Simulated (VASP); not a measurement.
# Ag: surface energy and work function by face, part 2 of 4

Which face of Ag is cheapest, and which holds its electrons hardest?

VASP 6.6.1; PBE; plane waves and PAW (Ag).

So far. Step 3 (The bulk reference, job self-consistent run, k-mesh …): The run ends at a pressure of -0.18 GPa.

### 4. Surface relaxation, 7 atoms, face Ag(111)

System of this step: Ag(111). The cell holds 7 atoms: 7 Ag. Cell: a = 2.929 Å, b = 2.929 Å, c = 29.347 Å, α = 90.0°, β = 90.0°, γ = 60.0°. It derives from Ag. 7 layers of fcc Ag, cut at this functional's lattice. Vacuum lies along c.

All atoms relax at the fixed cell.

INCAR

```
SYSTEM = Ag
PREC = Normal
ENCUT = 320
EDIFF = 1E-05
NELM = 120
ISMEAR = 1
SIGMA = 0.15
LREAL = .FALSE.
ALGO = Fast
GGA = PE
NBANDS = 47
LASPH = .TRUE.
LORBIT = 11
LWAVE = .FALSE.
LCHARG = .FALSE.
KPAR = 4
IBRION = 2
NSW = 40
ISIF = 2
EDIFFG = -0.03
POTIM = 0.4
MAXMIX = 40
```

POSCAR

```
Ag
1.0
    2.9285399279      0.0000000000      0.0000000000
    1.4642699640      2.5361899736      0.0000000000
    0.0000000000      0.0000000000     29.3468570295
Ag
7
Direct
    0.0000000000      0.0000000000      0.2555639900
    0.3333333300      0.3333333300      0.3370426600
    0.6666666700      0.6666666700      0.4185213300
    0.0000000000      0.0000000000      0.5000000000
    0.3333333300      0.3333333300      0.5814786700
    0.6666666700      0.6666666700      0.6629573400
    0.0000000000      0.0000000000      0.7444360100
```

KPOINTS

```
Automatic mesh
0
Gamma
12 12 1
0 0 0
```

Potentials, in the order of the species: Ag (PBE family, release 64).

The run is started by

```
mpirun -np 4 vasp_std
```

What it wrote:

```text
[banner, memory and clock lines left out]
running    4 mpi-ranks, on    1 nodes
 distrk:  each k-point on    1 cores,    4 groups
 distr:  one band on    1 cores,    1 groups

 POSCAR found type information on POSCAR Ag
 POSCAR found :  1 types and       7 ions
 LDA part: xc-table for (Slater+PW92), standard interpolation
 POSCAR, INCAR and KPOINTS ok, starting setup
 FFT: planning ... GRIDC
 FFT: planning ... GRID_SOFT
 FFT: planning ... GRID
 WAVECAR not read
 entering main loop
       N       E                     dE             d eps       ncg     rms          rms(c)
DAV:   1     0.383685964795E+03    0.38369E+03   -0.29463E+04  1832   0.102E+03
DAV:   2    -0.951429099158E+01   -0.39320E+03   -0.37332E+03  1958   0.267E+02
DAV:   3    -0.197870141300E+02   -0.10273E+02   -0.10158E+02  1977   0.453E+01
DAV:   4    -0.199053316435E+02   -0.11832E+00   -0.11826E+00  2074   0.482E+00
DAV:   5    -0.199076451189E+02   -0.23135E-02   -0.23133E-02  2027   0.663E-01    0.117E+01
RMM:   6    -0.184322583868E+02    0.14754E+01   -0.52425E+00  1787   0.123E+01    0.771E+00
RMM:   7    -0.184618493809E+02   -0.29591E-01   -0.33957E-01  1795   0.229E+00    0.477E+00
RMM:   8    -0.190938259896E+02   -0.63198E+00   -0.59338E-01  1797   0.277E+00    0.305E+00
RMM:   9    -0.183755804448E+02    0.71825E+00   -0.27709E-01  1800   0.195E+00    0.276E-01
RMM:  10    -0.183745020345E+02    0.10784E-02   -0.12195E-02  1803   0.433E-01    0.946E-02
RMM:  11    -0.183744892511E+02    0.12783E-04   -0.14020E-03  1802   0.151E-01    0.478E-02
RMM:  12    -0.183745049292E+02   -0.15678E-04   -0.37130E-04  1794   0.798E-02    0.234E-02
RMM:  13    -0.183745248688E+02   -0.19940E-04   -0.58469E-05  1416   0.348E-02    0.111E-02
RMM:  14    -0.183745567879E+02   -0.31919E-04   -0.23805E-05  1128   0.183E-02    0.485E-03
RMM:  15    -0.183745941174E+02   -0.37329E-04   -0.81385E-06  1066   0.107E-02    0.288E-03
RMM:  16    -0.183746183902E+02   -0.24273E-04   -0.55233E-06   990   0.743E-03    0.190E-03
RMM:  17    -0.183746367581E+02   -0.18368E-04   -0.34012E-06   986   0.655E-03    0.931E-04
RMM:  18    -0.183746405806E+02   -0.38225E-05   -0.40783E-07   476   0.336E-03
   1 F= -.18374641E+02 E0= -.18374877E+02  d E =-.183746E+02
 curvature:   0.00 expect dE= 0.000E+00 dE for cont linesearch  0.000E+00
 trial: gam= 0.00000 g(F)=  0.324E-03 g(S)=  0.000E+00 ort = 0.000E+00 (trialstep = 0.100E+01)
 search vector abs. value=  0.324E-03
 bond charge predicted
       N       E                     dE             d eps       ncg     rms          rms(c)
DAV:   1    -0.183748854521E+02   -0.24869E-03   -0.87124E-02  1982   0.121E+00    0.178E-02
RMM:   2    -0.183749264427E+02   -0.40991E-04   -0.39199E-04  1785   0.132E-01    0.129E-02
RMM:   3    -0.183749294078E+02   -0.29651E-05   -0.37776E-05  1294   0.385E-02
   2 F= -.18374929E+02 E0= -.18375169E+02  d E =-.288827E-03
 trial-energy change:   -0.000289  1 .order   -0.000236   -0.000324   -0.000148
 step:   1.2585(harm=  1.8460)  dis= 0.00258  next Energy=   -18.374949 (dE=-0.309E-03)
 reached required accuracy - stopping structural energy minimisation
```

Elapsed: 12 s, on 4 MPI ranks of Intel Xeon 6975P-C (Granite Rapids), shared host; peak memory 0.79 GiB; 47 s of CPU time.

Parts of OUTCAR (step 4):

```text
  LATTYP: Found a hexagonal cell.
 ALAT       =     2.9285399280
 C/A-ratio  =    10.0209857989

 Subroutine GETGRP returns: Found 12 space group operations
 (whereof 12 operations were pure point group operations)

The static configuration has the point symmetry D_3d.

 Found     19 irreducible k-points:

   k-points           NKPTS =     19   k-points in BZ     NKDIM =     19   number of bands    NBANDS=     47

   dimension x,y,z NGX =    14 NGY =   14 NGZ =  128
   dimension x,y,z NGXF=    28 NGYF=   28 NGZF=  256

   ENCUT  =  320.0 eV  23.52 Ry    4.85 a.u.   4.27  4.27 42.80*2*pi/ulx,y,z

   NELECT =      77.0000    total number of electrons

 E-fermi :   2.5563

 k-point     1 :       0.0000    0.0000    0.0000
  band No.  band energies     occupation
    ...
     38      -0.4745      2.00000
     39      -0.3564      2.00000
     40      -0.3564      2.00000
     41       0.7181      2.00000
     42       2.2452      2.01250
     43       2.7613     -0.06584
     44       6.4383      0.00000
     45       6.9117      0.00000
     46       7.1423      0.00000
     47       8.3475      0.00000

 k-point     2 :       0.0833    0.0000    0.0000
  band No.  band energies     occupation
    ...
     38      -0.4689      2.00000
     39      -0.3485      2.00000
     40       0.0051      2.00000
     41       1.1304      2.00000
     42       2.5553      1.01190
     43       3.1670     -0.00000
     44       6.5552      0.00000
     45       7.0649      0.00000
     46       7.2763      0.00000
     47       8.5077      0.00000

  Total       -0.9492865     -0.9492865     -0.6986205     -0.0000000      0.0000000     -0.0000000
  in kB       -6.9777172     -6.9777172     -5.1352003     -0.0000000      0.0000000     -0.0000000
  external PRESSURE =      -6.3635449 kB  Pullay stress =       0.0000000 kB

  energy-cutoff  :      320.00
  volume of cell :      217.97
      direct lattice vectors                 reciprocal lattice vectors
     2.928539928  0.000000000  0.000000000     0.341467088 -0.197146115  0.000000000
     1.464269964  2.536189974  0.000000000     0.000000000  0.394292230  0.000000000
     0.000000000  0.000000000 29.346857030     0.000000000  0.000000000  0.034075199

 POSITION                                       TOTAL-FORCE (eV/Angst)
 -----------------------------------------------------------------------------------
      1.46427      2.53619      7.49965         0.000000     -0.000000     -0.000838
      1.46427      0.84540      9.89319        -0.000000     -0.000000      0.025754
      2.92854      1.69079     12.28090         0.000000     -0.000000     -0.015214
      1.46427      2.53619     14.67343         0.000000      0.000000      0.000000
      1.46427      0.84540     17.06595         0.000000      0.000000      0.015214
      2.92854      1.69079     19.45366        -0.000000      0.000000     -0.025754
      4.39281      2.53619     21.84721        -0.000000     -0.000000      0.000838
 -----------------------------------------------------------------------------------
    total drift:                                0.000000      0.000000      0.000000

  FREE ENERGIE OF THE ION-ELECTRON SYSTEM (eV)
  ---------------------------------------------------
  free  energy   TOTEN  =       -18.3749294078 eV

  energy  without entropy=      -18.3756476452  energy(sigma->0) =      -18.37516882

 total charge
# of ion       s       p       d       tot
------------------------------------------
    1        0.420   0.202   9.170   9.792
    2        0.408   0.266   9.159   9.833
    3        0.409   0.275   9.151   9.835
    4        0.407   0.274   9.150   9.831
    5        0.409   0.275   9.151   9.835
    6        0.408   0.266   9.159   9.833
    7        0.420   0.202   9.170   9.792
--------------------------------------------------
tot          2.881   1.760  64.109  68.750

[... 1 part as in an earlier step ...]

[... 7 further parts left out ...]
```

CONTCAR:

```
Ag
   1.00000000000000
     2.9285399279000002    0.0000000000000000    0.0000000000000000
     1.4642699640000001    2.5361899736000000    0.0000000000000000
     0.0000000000000000    0.0000000000000000   29.3468570295000006
  Ag
     7
Direct
     0.0000000000000000    1.0000000000000000    0.2555519744680718
     0.3333333300000021    0.3333333300000021    0.3371125766820208
     0.6666666699999979    0.6666666699999979    0.4184742019541655
     0.0000000000000000    1.0000000000000000    0.5000000000000000
     0.3333333300000021    0.3333333300000021    0.5815257980458345
     0.6666666699999979    0.6666666699999979    0.6628874233179792
     1.0000000000000000    1.0000000000000000    0.7444480255319282
```

The run keeps the 12 symmetry operations of its start, so it cannot find a distortion of lower symmetry.

No atom moved by 0.005 Å in the relaxation.

This step gave:

```yaml
electronic_cycles: 21
electrons: 77
free_energy_toten: -18.37 eV
energy_at_zero_smearing: -18.38 eV
fermi_energy: 2.556 eV
```

The run ended after 2 ionic steps, 0.000 eV below its first step, once the forces on the free atoms met EDIFFG = -0.03.

### 5. Potential and states of the slab, 7 atoms, face Ag(111)

A static run writes the electrostatic potential without exchange and correlation (LVHAR), which is flat in the vacuum and gives the level to count from. The dipole correction cancels the field that unlike faces would set up across the vacuum.

INCAR

```
SYSTEM = Ag
PREC = Normal
ENCUT = 320
EDIFF = 1E-06
NELM = 120
ISMEAR = 1
SIGMA = 0.15
LREAL = .FALSE.
ALGO = Fast
GGA = PE
NBANDS = 47
LASPH = .TRUE.
LORBIT = 11
LWAVE = .FALSE.
LCHARG = .TRUE.
KPAR = 4
IDIPOL = 3
LDIPOL = .TRUE.
DIPOL = 0.5 0.5 0.5
LVHAR = .TRUE.
LVACPOTAV = .TRUE.
NEDOS = 1500
```

POSCAR

```
Ag
1.0
    2.9285399279      0.0000000000      0.0000000000
    1.4642699640      2.5361899736      0.0000000000
    0.0000000000      0.0000000000     29.3468570295
Ag
7
Direct
    0.0000000000      0.0000000000      0.2555519745
    0.3333333300      0.3333333300      0.3371125767
    0.6666666700      0.6666666700      0.4184742020
    0.0000000000      0.0000000000      0.5000000000
    0.3333333300      0.3333333300      0.5815257980
    0.6666666700      0.6666666700      0.6628874233
    0.0000000000      0.0000000000      0.7444480255
```

KPOINTS is that of step 4.

The run is started by

```
mpirun -np 4 vasp_std
```

What it wrote:

```text
[... set-up lines as in an earlier step ...]
 entering main loop
       N       E                     dE             d eps       ncg     rms          rms(c)
DAV:   1     0.383685972449E+03    0.38369E+03   -0.29462E+04  1832   0.102E+03
DAV:   2    -0.951036323856E+01   -0.39320E+03   -0.37330E+03  1958   0.267E+02
DAV:   3    -0.197869525701E+02   -0.10277E+02   -0.10162E+02  1977   0.453E+01
DAV:   4    -0.199053459947E+02   -0.11839E+00   -0.11834E+00  2082   0.482E+00
DAV:   5    -0.199076083286E+02   -0.22623E-02   -0.22621E-02  2027   0.653E-01    0.117E+01
RMM:   6    -0.184322761748E+02    0.14753E+01   -0.52427E+00  1825   0.123E+01    0.771E+00
RMM:   7    -0.184605002087E+02   -0.28224E-01   -0.33844E-01  1914   0.229E+00    0.477E+00
RMM:   8    -0.190922996780E+02   -0.63180E+00   -0.59033E-01  2060   0.276E+00    0.305E+00
RMM:   9    -0.183757818497E+02    0.71652E+00   -0.27879E-01  2059   0.195E+00    0.276E-01
RMM:  10    -0.183747644147E+02    0.10174E-02   -0.12587E-02  1990   0.436E-01    0.943E-02
RMM:  11    -0.183747611631E+02    0.32516E-05   -0.14861E-03  1994   0.152E-01    0.484E-02
RMM:  12    -0.183747773731E+02   -0.16210E-04   -0.39060E-04  1996   0.804E-02    0.237E-02
RMM:  13    -0.183747979903E+02   -0.20617E-04   -0.64663E-05  1996   0.353E-02    0.112E-02
RMM:  14    -0.183748298747E+02   -0.31884E-04   -0.26260E-05  1970   0.192E-02    0.497E-03
RMM:  15    -0.183748726497E+02   -0.42775E-04   -0.10572E-05  1714   0.123E-02    0.300E-03
RMM:  16    -0.183748933434E+02   -0.20694E-04   -0.44884E-06  1431   0.696E-03    0.157E-03
RMM:  17    -0.183749091553E+02   -0.15812E-04   -0.32306E-06  1343   0.577E-03    0.751E-04
RMM:  18    -0.183749166520E+02   -0.74967E-05   -0.43788E-07  1178   0.332E-03    0.612E-04
RMM:  19    -0.183749243541E+02   -0.77021E-05   -0.23608E-07  1172   0.228E-03    0.338E-04
RMM:  20    -0.183749282841E+02   -0.39301E-05   -0.86312E-08   912   0.144E-03    0.294E-04
RMM:  21    -0.183749296906E+02   -0.14065E-05   -0.68412E-08   702   0.120E-03    0.102E-04
RMM:  22    -0.183749297414E+02   -0.50753E-07   -0.66775E-09   425   0.846E-04
 -----------------------------------------------------------------------------
|                                                                             |
|           W    W    AA    RRRRR   N    N  II  N    N   GGGG   !!!           |
|           W    W   A  A   R    R  NN   N  II  NN   N  G    G  !!!           |
|           W    W  A    A  R    R  N N  N  II  N N  N  G       !!!           |
|           W WW W  AAAAAA  RRRRR   N  N N  II  N  N N  G  GGG   !            |
|           WW  WW  A    A  R   R   N   NN  II  N   NN  G    G                |
|           W    W  A    A  R    R  N    N  II  N    N   GGGG   !!!           |
|                                                                             |
|     Did not find any points to average over, which means that no vacuum     |
|     field-free region was found. Please increase the size of  your cell     |
|     in the dimension of the dipole correction to obtain accurate            |
|     workfunction values.                                                    |
|                                                                             |
 -----------------------------------------------------------------------------

   1 F= -.18374930E+02 E0= -.18375169E+02  d E =0.719092E-03
```

The job ended after 13 s (4 MPI ranks; peak memory 0.77 GiB; 48 s of CPU time).

OUTCAR, selected parts (step 5):

```text
   NELECT =      77.0000    total number of electrons

 dipolmoment           0.000000      0.000000      0.000000 electrons x Angstroem

 E-fermi :   2.5563

 k-point     1 :       0.0000    0.0000    0.0000
  band No.  band energies     occupation
    ...
     38      -0.4744      2.00000
     39      -0.3564      2.00000
     40      -0.3564      2.00000
     41       0.7180      2.00000
     42       2.2453      2.01252
     43       2.7614     -0.06583
     44       6.4387      0.00000
     45       6.9129      0.00000
     46       7.1416      0.00000
     47       8.3462      0.00000

  Total       -0.9571465     -0.9571465     -0.7062450     -0.0000000      0.0000000     -0.0000000
  in kB       -7.0354921     -7.0354921     -5.1912437     -0.0000000      0.0000000     -0.0000000
  external PRESSURE =      -6.4207426 kB  Pullay stress =       0.0000000 kB

 POSITION                                       TOTAL-FORCE (eV/Angst)
 -----------------------------------------------------------------------------------
      0.00000      0.00000      7.49965        -0.000000     -0.000000     -0.003263
      1.46427      0.84540      9.89319         0.000000      0.000000      0.038128
      2.92854      1.69079     12.28090         0.000000     -0.000000     -0.023560
      0.00000      0.00000     14.67343        -0.000000      0.000000     -0.000000
      1.46427      0.84540     17.06595         0.000000     -0.000000      0.023560
      2.92854      1.69079     19.45366        -0.000000     -0.000000     -0.038128
      0.00000      0.00000     21.84721        -0.000000      0.000000      0.003263
 -----------------------------------------------------------------------------------
    total drift:                                0.000000      0.000000      0.000000

  FREE ENERGIE OF THE ION-ELECTRON SYSTEM (eV)
  ---------------------------------------------------
  free  energy   TOTEN  =       -18.3749297414 eV

  energy  without entropy=      -18.3756488333  energy(sigma->0) =      -18.37516944

 vacuum level on the upper side and lower side of the slab         7.031         7.031

[... 8 parts as in an earlier step ...]

[... 9 further parts left out ...]
```

This step gave:

| Property | Result |
| --- | --- |
| electronic cycles | 22 |
| dipole moment | 0, 0, 0 e·Å |
| vacuum levels | 7.044, 7.044 eV |
| work functions of the upper and lower face | 4.488, 4.488 eV |

The planar average of the electrostatic potential oscillates, so the rows of the table below give means over windows of 2.41 Å about each position, cut where the curve ends. Its maxima inside the range that stand out by 2 % of the span (Å: eV): 8.7: 1.19, 11.1: 1.25, 13.5: 1.24, 15.8: 1.24, 18.2: 1.25, 20.6: 1.19. Its minima: 7.5: -17.3, 9.9: -17.4, 12.3: -17.4, 14.7: -17.4, 17.1: -17.4, 19.5: -17.4, 21.9: -17.3.

Zero at the Fermi level. Planar average of the electrostatic potential against height; means over each step:

height (Å), planar average of the electrostatic potential (eV) and a bar from the least value:
```
     1.21        4.5 ##############################
     3.62        4.5 ##############################
     6.03        0.6 ####################
     8.44       -7.9 
    10.85       -7.9 
    13.26       -7.8 
    15.67       -7.9 
    18.08       -7.9 
    20.48       -7.9 
    22.90       -3.2 ###########
    25.30        4.5 ##############################
    27.72        4.5 ##############################
```

Density of states in the PAW spheres, an atom over height of the layer and energy from the Fermi level.

Values in states/eV, 22 rows by 7 columns, each cell a mean:
```
0.18 0.15 0.10 0.18 0.10 0.15 0.18
0.18 0.23 0.20 0.15 0.20 0.23 0.18
0.22 0.21 0.29 0.26 0.29 0.21 0.22
0.07 0.06 0.07 0.08 0.07 0.06 0.07
0.19 0.16 0.14 0.18 0.14 0.16 0.19
0.20 0.24 0.23 0.18 0.23 0.24 0.20
0.10 0.15 0.18 0.17 0.18 0.15 0.10
0.14 0.13 0.10 0.12 0.10 0.13 0.14
1.57 1.82 2.17 1.99 2.17 1.82 1.57
3.71 3.51 3.11 3.04 3.11 3.51 3.71
4.13 2.66 3.00 2.94 3.00 2.66 4.13
3.73 2.41 2.88 2.81 2.88 2.41 3.73
3.61 3.45 3.42 3.50 3.42 3.45 3.61
2.54 2.76 2.78 2.68 2.78 2.76 2.54
2.19 2.34 2.07 2.36 2.07 2.34 2.19
1.98 3.22 2.68 2.72 2.68 3.22 1.98
0.48 1.64 1.69 1.76 1.69 1.64 0.48
0.04 0.13 0.13 0.17 0.13 0.13 0.04
0.02 0.06 0.07 0.06 0.07 0.06 0.02
0.01 0.02 0.03 0.03 0.03 0.02 0.01
0.00 0.00 0.00 0.00 0.00 0.00 0.00
0.00 0.00 0.00 0.00 0.00 0.00 0.00
```
Columns: height of the layer (Å) from 7.5 to 21.8; rows upwards: energy from the Fermi level (eV) from -7.9 to 0.5.

Valence density in the ca plane at fractional y = 0.000, with atoms of Ag within 0.2 Å of it. It is the smooth field of the valence electrons, not physical close to the nuclei.

Values in e/Å³, 5 rows by 16 columns, each cell a mean:
```
0.1 0.2 0.2 2.6 2.6 0.2 0.2 0.1 0.2 0.2 1.8 3.4 0.2 0.0 0.0 0.0
0.2 0.5 0.2 0.5 0.5 0.2 0.5 0.2 0.5 0.3 0.4 0.6 0.1 0.0 0.0 0.0
0.2 0.8 0.3 0.2 0.2 0.3 0.8 0.2 0.7 0.4 0.2 0.2 0.0 0.0 0.0 0.0
0.2 0.4 0.2 0.9 0.9 0.2 0.4 0.2 0.3 0.2 0.7 1.2 0.1 0.0 0.0 0.0
0.1 0.2 0.2 3.4 3.4 0.2 0.2 0.1 0.1 0.2 2.3 4.5 0.2 0.0 0.0 0.0
```
Columns run along c (16.0 Å, from fractional 0.37 to 0.91 of the cell), rows up along a (2.9 Å). Atoms in or near the plane, at fractional coordinates: Ag at (0.50, 0.00), Ag at (0.74, 0.00).

The map of layer states is cut here 0.5 eV above the Fermi level, so it leaves out the states above that.

The vacuum level lies 4.49 eV above the Fermi level at the upper face; both faces agree, as the slab has next to no dipole.

The program found no field-free point at its default tolerance, and its printed vacuum level lies off the flat part of the planar average, by -0.01 eV at the upper face; the levels here are read from the flat part.

On this mesh the fine structure of the density of states is sampling noise, and high empty states may be cut by the number of bands.

(Continued in part 3 of 4.)

[Lines on the potential files, build, host, timing and source positions are cut from VASP's logs without a mark.]

[Logs are printed without paths, hosts, clocks, repeated set-up lines and the standing remarks that a program may print on its own settings, such as how far it seeks lower states.]

[Hosts, paths, dates, database ids (printed as entryN), source tags and the programs' standing remarks are cut or masked in the printed files.]

[Runs that stopped without an error message from VASP are left out.]

[In band tables of VASP the shares of atoms and orbitals are scaled to a sum of 1 inside the atoms' spheres.]
